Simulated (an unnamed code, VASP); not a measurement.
# Cross-check of Pt36C (C/Pt(111)) between VASP and the unnamed code

Aim: how closely do two programs agree when they are given the same cell, functional and k mesh? Of the first pair: The structure shown is the start of the unnamed-code relaxation below; VASP solves that cell, so the two are compared at the walk's first step.

Program: the unnamed code. Level of theory: plane waves, with VASP 6.6.1 beside it; PBE. Results are calculated unless marked as measured.

### Step 1. The structure

The cell holds 37 atoms: 36 Pt and 1 C. Cell: a = 8.316 Å, b = 8.316 Å, c = 26.391 Å, α = 90.0°, β = 90.0°, γ = 60.0°. Vacuum lies along c.

### Step 2. The unnamed code: relaxation, PBE

The unnamed code runs on its PAW soft_1 files.

The two programs are compared at the cell with which this relaxation starts, whose forces are those of its first step.

Input file input.yaml:

```yaml
crystal:
  lattice:
    - [8.3155757468, 1.0e-10, 0.0]
    - [4.1577878733, 7.2014998438, 0.0]
    - [0.0, 0.0, 26.3905219343]
  atoms:
    - { symbol: Pt, position: [0.0, 0.0, 0.3410315272] }
    - { symbol: Pt, position: [0.1111111111, 0.1111111111, 0.4267900833] }
    - { symbol: Pt, position: [0.2222222222, 0.2222222222, 0.5141881274] }
    - { symbol: Pt, position: [0.0, 0.0, 0.6026750898] }
    - { symbol: Pt, position: [0.0, 0.3333333333, 0.3410315272] }
    - { symbol: Pt, position: [0.1111111111, 0.4444444444, 0.4267900833] }
    - { symbol: Pt, position: [0.2222222222, 0.5555555556, 0.5141881274] }
    - { symbol: Pt, position: [0.0, 0.3333333333, 0.6026750898] }
    - { symbol: Pt, position: [0.0, 0.6666666667, 0.3410315272] }
    - { symbol: Pt, position: [0.1111111111, 0.7777777778, 0.4267900833] }
    - { symbol: Pt, position: [0.2222222222, 0.8888888889, 0.5141881274] }
    - { symbol: Pt, position: [0.0, 0.6666666667, 0.6026750898] }
    - { symbol: Pt, position: [0.3333333333, 0.0, 0.3410315272] }
    - { symbol: Pt, position: [0.4444444444, 0.1111111111, 0.4267900833] }
    - { symbol: Pt, position: [0.5555555556, 0.2222222222, 0.5141881274] }
    - { symbol: Pt, position: [0.3333333333, 0.0, 0.6026750898] }
    - { symbol: Pt, position: [0.3333333333, 0.3333333333, 0.3410315272] }
    - { symbol: Pt, position: [0.4444444444, 0.4444444444, 0.4267900833] }
    - { symbol: Pt, position: [0.5555555556, 0.5555555556, 0.5141881274] }
    - { symbol: Pt, position: [0.3333333333, 0.3333333333, 0.6026750898] }
    - { symbol: Pt, position: [0.3333333333, 0.6666666667, 0.3410315272] }
    - { symbol: Pt, position: [0.4444444444, 0.7777777778, 0.4267900833] }
    - { symbol: Pt, position: [0.5555555556, 0.8888888889, 0.5141881274] }
    - { symbol: Pt, position: [0.3333333333, 0.6666666667, 0.6026750898] }
    - { symbol: Pt, position: [0.6666666667, 0.0, 0.3410315272] }
    - { symbol: Pt, position: [0.7777777778, 0.1111111111, 0.4267900833] }
    - { symbol: Pt, position: [0.8888888889, 0.2222222222, 0.5141881274] }
    - { symbol: Pt, position: [0.6666666667, 0.0, 0.6026750898] }
    - { symbol: Pt, position: [0.6666666667, 0.3333333333, 0.3410315272] }
    - { symbol: Pt, position: [0.7777777778, 0.4444444444, 0.4267900833] }
    - { symbol: Pt, position: [0.8888888889, 0.5555555556, 0.5141881274] }
    - { symbol: Pt, position: [0.6666666667, 0.3333333333, 0.6026750898] }
    - { symbol: Pt, position: [0.6666666667, 0.6666666667, 0.3410315272] }
    - { symbol: Pt, position: [0.7777777778, 0.7777777778, 0.4267900833] }
    - { symbol: Pt, position: [0.8888888889, 0.8888888889, 0.5141881274] }
    - { symbol: Pt, position: [0.6666666667, 0.6666666667, 0.6026750898] }
    - { symbol: C, position: [0.1111111111, 0.1111111111, 0.6589684728] }
kpoints:
  mp_grid: { grid: [4, 4, 1] }
hamiltonian:
  xc: pbe
  pseudopotentials: { kind: paw, paw: { folder: soft_1 } }
scf:
  occupations: { method: fermi_dirac, width: 0.1 }
  convergence: { dr2_threshold: 1.0e-08 }
efield:
  axis: 3
  dipole_correction: true
  ramp_position: 0.97
  ramp_width: 0.06
relax:
  f_tol: 0.02
  max_steps: 60
  constraints:
    - { sites: [0, 1, 4, 5, 8, 9, 12, 13, 16, 17, 20, 21, 24, 25, 28, 29, 32, 33] }
output:
  write_potential: true
  write_density: true
  volumetric_format: npy
```

Launch:

```sh
$ dft run input.yaml --threads 4 --pin off --max-ram 16384MiB --backend cpu --events-out ev --progress --plain --runs-dir out
```

Numbers of over 12 decimals in the logs are rounded to 6 here.

The program printed:

```text
Engine: dft, aarch64-unknown-linux-gnu
Pseudopotentials: kind: paw
Pseudopotential: Pt, paw, valence charge 18, recommended cutoff 420 eV (normal), soft_1/Pt.paw
Pseudopotential: C, paw, valence charge 4, recommended cutoff 420 eV (normal), soft_1/C.paw
Functional definition: PBE
  parameter kappa = 0.804
  parameter beta = 0.066725
  exchange = pbe_x(kappa = kappa, mu = beta*pi^2/3)
  correlation = pbe_c(beta = beta)
Crystal: 37 atoms, lattice volume = 1580.386 Å³
Basis set: ecut = 420 eV, 30809 PW (Γ), exchange–correlation on 120×120×360 points (8 copies of the dense FFT grid, shifted against one another)
Bands: 392, of which v1, the nominal top of the filled ones, is band 326 counted from 1 (325 counted from 0)
Symmetry: 6 space group operations
Space group: P3m1 (ITA 156), of the structure as read, at distance tolerance 1.2e-4 Å
k-points: 4 of 16 (time reversal used)
Non-local potential: Pt, projectors of the file, l = 0: 3, l = 1: 2, l = 2: 2, l = 3: 1
Non-local potential: C, projectors of the file, l = 0: 2, l = 1: 2, l = 2: 1
PAW form: soft (Blöchl's): semilocal exchange-correlation on the pseudo side does not see the compensation charge
PAW one-centre angular grid: Pt, 590 points (default); XC on 64 Gauss nodes
PAW one-centre angular grid: C, 110 points (default); XC on 64 Gauss nodes
Initial density: superposition of atomic densities (neutral atoms: chi_scale 0, normalization atom)
Initial wavefunctions: pseudopotential atomic-orbital guess
Functional: x = pbe(κ = 0.804, μ = 0.219515), c = pbe(β = 0.066725)
SCF iter   1: F=—  HF=-451142.971823 eV  |F-HF|=—  |Δ(HF+E_count)|=         —  Δρ=5.70e-2  dr2=7.29e1  ethr=3.10e-3  p=0.000 e·Å  D=1.92e-7 V/Å  ΔV_dip=-0.00 eV  dr2_dipole=1.14e0  V_vac-E_F(+/−)=4.68/4.68 eV  ⟨swp⟩=7.5  Hψ=6581  notcnv=0  defer=56
efield: sawtooth ramp at fractional position 0.9700 (set: `efield.ramp_position`, or a place that a band, a saddle search or an elastic batch's reference lends), width 0.0600; the density the first Hamiltonian is built on has a dipole p = 0.000 e·Å; the dipole correction subtracts the counter field D = 1.92e-7 V/Å, which shifts the + side's vacuum level by -0.00 eV against the − side's; the planar-averaged density in the ramp window peaks in size at 7.3e-6 e/Å³
preconditioner: auto → LDOS  [metal: Δε(μ)=0.022 eV  Ē_g=7.124 eV  σ=0.100 eV  W_gap=0.05  n_scr=336 (ndim 8)  ℏωp=17.8 eV  f_vac=0.596  D(μ)=54.91/eV (n_scr^D=434)  β→1.0]
SCF iter   2: F=—  HF=-451139.934686 eV  |F-HF|=—  |Δ(HF+E_count)|=    3.04e0  Δρ=4.71e-2  dr2=3.85e1  ethr=3.10e-3  p=-0.153 e·Å  D=-1.75e-2 V/Å  ΔV_dip=0.46 eV  dr2_dipole=2.47e-1  V_vac-E_F(+/−)=6.18/5.72 eV  ⟨swp⟩=3.0  Hψ=4059  notcnv=0  defer=130
SCF iter   3: F=—  HF=-451129.287493 eV  |F-HF|=—  |Δ(HF+E_count)|=    1.06e1  Δρ=8.70e-3  dr2=2.50e0  ethr=3.10e-3  p=-0.073 e·Å  D=-8.31e-3 V/Å  ΔV_dip=0.22 eV  dr2_dipole=5.01e-3  V_vac-E_F(+/−)=5.86/5.64 eV  ⟨swp⟩=2.2  Hψ=3087  notcnv=0  defer=140
SCF iter   4: F=—  HF=-451128.943296 eV  |F-HF|=—  |Δ(HF+E_count)|=   3.44e-1  Δρ=3.16e-3  dr2=1.05e0  ethr=3.83e-4  p=-0.087 e·Å  D=-9.98e-3 V/Å  ΔV_dip=0.26 eV  dr2_dipole=1.45e-3  V_vac-E_F(+/−)=5.82/5.56 eV  ⟨swp⟩=3.5  Hψ=3366  notcnv=0  defer=137
SCF iter   5: F=—  HF=-451128.861763 eV  |F-HF|=—  |Δ(HF+E_count)|=   8.15e-2  Δρ=1.48e-3  dr2=1.70e-1  ethr=1.61e-4  p=-0.080 e·Å  D=-9.16e-3 V/Å  ΔV_dip=0.24 eV  dr2_dipole=6.21e-3  V_vac-E_F(+/−)=5.92/5.68 eV  ⟨swp⟩=2.0  Hψ=2146  notcnv=0  defer=137
SCF iter   6: F=—  HF=-451128.852371 eV  |F-HF|=—  |Δ(HF+E_count)|=   9.39e-3  Δρ=7.21e-4  dr2=1.39e-2  ethr=2.60e-5  p=-0.072 e·Å  D=-8.21e-3 V/Å  ΔV_dip=0.22 eV  dr2_dipole=1.02e-3  V_vac-E_F(+/−)=5.91/5.69 eV  ⟨swp⟩=2.2  Hψ=1961  notcnv=0  defer=137
SCF iter   7: F=—  HF=-451128.851016 eV  |F-HF|=—  |Δ(HF+E_count)|=   1.35e-3  Δρ=2.50e-4  dr2=1.77e-3  ethr=2.13e-6  p=-0.070 e·Å  D=-7.97e-3 V/Å  ΔV_dip=0.21 eV  dr2_dipole=3.07e-5  V_vac-E_F(+/−)=5.90/5.69 eV  ⟨swp⟩=2.5  Hψ=2209  notcnv=0  defer=137
SCF iter   8: F=—  HF=-451128.851333 eV  |F-HF|=—  |Δ(HF+E_count)|=   3.17e-4  Δρ=1.02e-4  dr2=2.85e-4  ethr=2.71e-7  p=-0.070 e·Å  D=-8.01e-3 V/Å  ΔV_dip=0.21 eV  dr2_dipole=6.21e-6  V_vac-E_F(+/−)=5.90/5.69 eV  ⟨swp⟩=2.0  Hψ=2206  notcnv=0  defer=137
SCF iter   9: F=—  HF=-451128.851398 eV  |F-HF|=—  |Δ(HF+E_count)|=   6.49e-5  Δρ=3.66e-5  dr2=7.86e-5  ethr=4.36e-8  p=-0.071 e·Å  D=-8.12e-3 V/Å  ΔV_dip=0.21 eV  dr2_dipole=1.48e-6  V_vac-E_F(+/−)=5.90/5.69 eV  ⟨swp⟩=2.2  Hψ=2178  notcnv=0  defer=137
SCF iter  10: F=—  HF=-451128.851598 eV  |F-HF|=—  |Δ(HF+E_count)|=   2.00e-4  Δρ=2.20e-5  dr2=1.54e-5  ethr=1.21e-8  p=-0.071 e·Å  D=-8.11e-3 V/Å  ΔV_dip=0.21 eV  dr2_dipole=8.03e-8  V_vac-E_F(+/−)=5.90/5.69 eV  ⟨swp⟩=2.0  Hψ=2096  notcnv=0  defer=137
[...]
k-point 3: bands = [... 322 lower, 4.2948, 4.3309, 4.3348, 4.3868, 4.4290, 4.4356, 4.4758, 4.4987, ... 62 higher]
--- Relaxed structure (6 steps of the walk, 6 accepted, 0 SCFs on fresh bases) ---
  F+E_penalty+E_count = -451130.04485118 eV   max|allowed force component| = 1.080e-2 eV/Å
  atoms:
    - { symbol: Pt, position: [1.111111328069972e-11, 1.1111113280699722e-11, 0.341032] }
    - { symbol: Pt, position: [0.111111, 0.111111, 0.426790] }
    - { symbol: Pt, position: [0.221558, 0.221558, 0.514868] }
    - { symbol: Pt, position: [-0.00701472, -0.00701472, 0.608164] }
    - { symbol: Pt, position: [1.1111112030448567e-11, 0.333333, 0.341032] }
    - { symbol: Pt, position: [0.111111, 0.444444, 0.426790] }
    - { symbol: Pt, position: [0.221772, 0.555781, 0.513717] }
    - { symbol: Pt, position: [-0.00701472, 0.347363, 0.608164] }
    - { symbol: Pt, position: [-2.2222224060897133e-11, 0.666667, 0.341032] }
    - { symbol: Pt, position: [0.111111, 0.777778, 0.426790] }
    - { symbol: Pt, position: [0.221558, 0.890218, 0.514868] }
    - { symbol: Pt, position: [0.000770595, 0.666281, 0.603230] }
    - { symbol: Pt, position: [0.333333, 1.111111328069972e-11, 0.341032] }
    - { symbol: Pt, position: [0.444444, 0.111111, 0.426790] }
    - { symbol: Pt, position: [0.555781, 0.221772, 0.513717] }
    - { symbol: Pt, position: [0.347363, -0.00701472, 0.608164] }
    - { symbol: Pt, position: [0.333333, 0.333333, 0.341032] }
    - { symbol: Pt, position: [0.444444, 0.444444, 0.426790] }
    - { symbol: Pt, position: [0.555781, 0.555781, 0.513717] }
    - { symbol: Pt, position: [0.335416, 0.335416, 0.601872] }
    - { symbol: Pt, position: [0.333333, 0.666667, 0.341032] }
    - { symbol: Pt, position: [0.444444, 0.777778, 0.426790] }
    - { symbol: Pt, position: [0.553801, 0.889766, 0.515269] }
    - { symbol: Pt, position: [0.335416, 0.662502, 0.601872] }
[...]
- { symbol: Pt, position: [0.666667, 0.333333, 0.341032] }
    - { symbol: Pt, position: [0.777778, 0.444444, 0.426790] }
    - { symbol: Pt, position: [0.889766, 0.553801, 0.515269] }
    - { symbol: Pt, position: [0.662502, 0.335416, 0.601872] }
    - { symbol: Pt, position: [0.666667, 0.666667, 0.341032] }
    - { symbol: Pt, position: [0.777778, 0.777778, 0.426790] }
    - { symbol: Pt, position: [0.889766, 0.889766, 0.515269] }
    - { symbol: Pt, position: [0.666281, 0.666281, 0.603230] }
    - { symbol: C, position: [0.111111, 0.111111, 0.640441] }
```

Run time: 17 min. Hardware: 4 threads of Arm Neoverse V1, shared host; peak memory 10 GiB.

The column dr2 measures how far the density is from self-consistency, as an energy; F and HF (Harris–Foulkes) agree once it is small.

### Step 3. VASP: single point, PBE, start cell, pair 1

The same cell, functional, mesh and smearing now go to VASP, with its own data sets.

Lines of VASP's logs that name or quote its potential files are left out.

Input file INCAR:

```
SYSTEM = Pt36C
PREC = Accurate
ENCUT = 520
EDIFF = 1E-06
NELM = 120
ISMEAR = -1
SIGMA = 0.1
LREAL = Auto
ALGO = Normal
GGA = PE
NBANDS = 212
LASPH = .TRUE.
LORBIT = 11
LWAVE = .FALSE.
LCHARG = .FALSE.
ISIF = 2
LDIPOL = .TRUE.
IDIPOL = 3
DIPOL = 0.5 0.5 0.476
LVHAR = .TRUE.
GGA_COMPAT = .FALSE.
NELMDL = -8
KPAR = 4
```

Input file POSCAR:

```
Pt36C
1.0
    8.3155757468      0.0000000001      0.0000000000
    4.1577878733      7.2014998438      0.0000000000
    0.0000000000      0.0000000000     26.3905219343
Pt C
36 1
Direct
    0.9999999311      0.0000000391      0.3410315272
    0.1111110518      0.1111111598      0.4267900812
    0.2222221638      0.2222222718      0.5141881253
    0.9999999311      0.0000000391      0.6026750831
    0.9999999311      0.3333334012      0.3410315272
    0.1111110631      0.4444444932      0.4267900812
    0.2222221838      0.5555555938      0.5141881253
    0.9999999311      0.3333334012      0.6026750831
    0.9999999425      0.6666667145      0.3410315272
    0.1111110631      0.7777778151      0.4267900812
    0.2222221638      0.8888889358      0.5141881253
    0.9999999425      0.6666667145      0.6026750831
    0.3333332932      0.0000000391      0.3410315272
    0.4444443851      0.1111111712      0.4267900812
    0.5555554858      0.2222222918      0.5141881253
    0.3333332932      0.0000000391      0.6026750831
    0.3333332845      0.3333333925      0.3410315272
    0.4444443851      0.4444444931      0.4267900812
    0.5555554858      0.5555555938      0.5141881253
    0.3333332845      0.3333333925      0.6026750831
    0.3333332845      0.6666666944      0.3410315272
    0.4444443852      0.7777778151      0.4267900812
    0.5555555172      0.8888889271      0.5141881253
    0.3333332845      0.6666666944      0.6026750831
    0.6666666065      0.0000000505      0.3410315272
    0.7777777071      0.1111111712      0.4267900812
    0.8888888278      0.2222222718      0.5141881253
    0.6666666065      0.0000000505      0.6026750831
    0.6666665864      0.3333333925      0.3410315272
    0.7777777071      0.4444444932      0.4267900812
    0.8888888191      0.5555556252      0.5141881253
    0.6666665864      0.3333333925      0.6026750831
    0.6666666065      0.6666667145      0.3410315272
    0.7777777185      0.7777778265      0.4267900812
    0.8888888191      0.8888889271      0.5141881253
    0.6666666065      0.6666667145      0.6026750831
    0.1111110518      0.1111111598      0.6589684752
```

Input file KPOINTS:

```
Automatic mesh
0
Gamma
4 4 1
0 0 0
```

PAW data sets: Pt and C (PBE family, release 64).

Launch:

```sh
$ mpirun -np 4 vasp_std
```

The program printed:

```text
[banner, memory and clock lines left out]
running    4 mpi-ranks, on    1 nodes
[...]
LDA part: xc-table for (Slater+PW92), standard interpolation
 POSCAR, INCAR and KPOINTS ok, starting setup
[...]
entering main loop
       N       E                     dE             d eps       ncg     rms          rms(c)
DAV:   1     0.257046812433E+04    0.25705E+04   -0.15998E+05  1704   0.146E+03
DAV:   2    -0.172799513363E+02   -0.25877E+04   -0.24107E+04  2000   0.296E+02
DAV:   3    -0.219586379875E+03   -0.20231E+03   -0.18364E+03  1992   0.742E+01
DAV:   4    -0.232381415132E+03   -0.12795E+02   -0.11673E+02  2448   0.161E+01
[...]
DAV:  44    -0.217311504742E+03   -0.13443E-05   -0.39628E-08   912   0.420E-04    0.630E-04
DAV:  45    -0.217311506635E+03   -0.18929E-05   -0.63748E-08   964   0.545E-04    0.603E-04
DAV:  46    -0.217311507204E+03   -0.56865E-06   -0.16024E-08   904   0.233E-04
   1 F= -.21731151E+03 E0= -.21635338E+03  d E =-.191625E+01
```

Parts of OUTCAR (step 3):

```text
  Total      -16.3601773    -16.3601773      6.3353051      0.0000000      0.0000000      0.0000000
  in kB      -16.5857582    -16.5857582      6.4226589      0.0000000      0.0000000      0.0000000
  external PRESSURE =      -8.9162858 kB  Pullay stress =       0.0000000 kB

 POSITION                                       TOTAL-FORCE (eV/Angst)
 -----------------------------------------------------------------------------------
      8.31558      0.00000      9.00000         0.012259      0.007077     -0.461181
      1.38593      0.80017     11.26321        -0.000000     -0.000000      0.508134
      2.77186      1.60033     13.56969         0.077609      0.044807     -0.226331
      8.31558      0.00000     15.90491         0.621126      0.358607      1.727514
      9.70150      2.40050      9.00000         0.000000     -0.014155     -0.461181
      2.77186      3.20067     11.26321        -0.003491      0.041939      0.464655
      4.15779      4.00083     13.56969         0.014251     -0.008228      0.012868
      9.70150      2.40050     15.90491         0.000000     -0.717214      1.727514
     11.08743      4.80100      9.00000         0.013684     -0.007900     -0.486649
      4.15779      5.60117     11.26321        -0.038066     -0.017946      0.464655
      5.54372      6.40133     13.56969         0.000000     -0.089615     -0.226331
     11.08743      4.80100     15.90491        -0.002845      0.001642     -0.050383
      2.77186      0.00000      9.00000        -0.012259      0.007077     -0.461181
      4.15779      0.80017     11.26321         0.034575     -0.023993      0.464655
[...]
-----------------------------------------------------------------------------------
    total drift:                                0.000040     -0.003982      0.003018

  FREE ENERGIE OF THE ION-ELECTRON SYSTEM (eV)
  ---------------------------------------------------
  free  energy   TOTEN  =      -217.3115072040 eV

  energy  without entropy=     -215.3952527205  energy(sigma->0) =     -216.35337996

[... 3 further parts left out ...]
[key lines of the parts left out:]
E-fermi :   0.0844
```

### Step 4. Differences

Known differences besides the potentials themselves: the data sets hold 652 valence electrons in the unnamed code (on its PAW soft_1 files) and 364 in VASP; the cutoff is 420 eV in the unnamed code and 520 eV in VASP (PREC = Accurate, projectors in real space). Total energies have different zeros and are not compared.

Forces on 7 of the 37 atoms, those with the largest forces and the largest differences (eV/Å; atoms numbered as in POSCAR):

| atom | unnamed code x, y, z | VASP x, y, z |
| --- | --- | --- |
| Pt2 | 0.000, 0.000, 0.511 | 0.000, 0.000, 0.508 |
| Pt4 | 0.626, 0.362, 1.758 | 0.621, 0.359, 1.728 |
| Pt8 | 0.000, -0.723, 1.758 | 0.000, -0.717, 1.728 |
| Pt9 | 0.014, -0.008, -0.507 | 0.014, -0.008, -0.487 |
| Pt16 | -0.626, 0.362, 1.758 | -0.621, 0.359, 1.728 |
| Pt33 | -0.014, -0.008, -0.507 | -0.014, -0.008, -0.487 |
| C37 | 0.000, 0.000, -3.807 | 0.000, 0.000, -3.773 |

The forces differ by 9.2 meV/Å r.m.s., which is 1.8 % of the r.m.s. force of 0.514 eV/Å (both taken over all components). Where the cell holds vacuum, a pressure given here is an average over it and none of the material.

### Step 5. The unnamed code: relaxation, PBE

This run makes the geometry at which the two programs are then compared.

The structure compared here is the end of the unnamed-code relaxation.

This is the run of step 2 again, met here at its other cell.

(Continued in part 2 of 2.)

[Lines on the potential files, build, host, timing and source positions are cut from VASP's logs without a mark.]

[Logs are printed without paths, hosts, clocks, repeated set-up lines and the standing remarks that a program may print on its own settings, such as how far it seeks lower states.]

[Hosts, paths, dates, database ids (printed as entryN), source tags and the programs' standing remarks are cut or masked in the printed files.]

[VASP runs that did not converge can be left out without a line of their own.]
